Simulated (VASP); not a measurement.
VASP runs on Al$_{2}$CaGe$_{2}$ (space group P-3m1) share one base input (PBEsol GGA, plane waves, VASP's PBE PAW potentials (set 64)) and change the settings named in each case.

### KPOINTS
```
Automatic mesh
0
Gamma
9 9 5
0 0 0
```

INCAR:
```
SYSTEM  =  Ca(AlGe)2
PREC  =  Accurate; ENCUT  =  300; LREAL  =  .False.
LASPH  =  .True.
EDIFF  =  1E-6; NELM  =  100; ALGO  =  Normal
LMAXMIX  =  4
ISMEAR  =  0; SIGMA  =  0.1
GGA  =  PS
ISIF  =  2
LWAVE  =  .False.; LCHARG  =  .False.
```

### POSCAR
```
Ca(AlGe)2
14.307420
  0.2914340950   0.0000000000   0.0000000000
 -0.1457170475   0.2523893197   0.0000000000
  0.0000000000   0.0000000000   0.5000000000
Ca Al Ge
1 2 2
Direct
  0.0000000000   0.0000000000   0.0000000000
  0.6666670000   0.3333330000   0.3722100000
  0.3333330000   0.6666670000   0.6277900000
  0.3333330000   0.6666670000   0.2620400000
  0.6666670000   0.3333330000   0.7379600000
```

POTCAR, in this order: Ca_sv Al Ge_d (PBE.64 set). Program: vasp_std.

### Question
The input is changed, and against the base run the pressure decreases by 2.04 GPa; the largest force falls by 0.053 eV/Å. Name the change that produced these shifts.
A. GGA removed, POTCAR Ca_sv Al Ge_d (LDA.64 set)
B. KPOINTS 1×1×1 Γ-centred mesh
C. GGA_COMPAT = .FALSE., LNONCOLLINEAR = .TRUE., LSORBIT = .TRUE., MAGMOM = 0.0 0.0 0.0 0.0 0.0 0.0 0.0 0.0 0.0 0.0 0.0 0.0 0.0 0.0 0.0, program vasp_ncl

### Answer
A, GGA removed, POTCAR Ca_sv Al Ge_d (LDA.64 set)

At this cut-off the stress carries a Pulay error, which pulls relaxed volumes low.

The structure comes from a computed database's Al2CaGe2 entry (P-3m1); how it stands against other phases isn't given here. The cell was not relaxed at this level, forces remain on its atoms, and it may have been scaled.
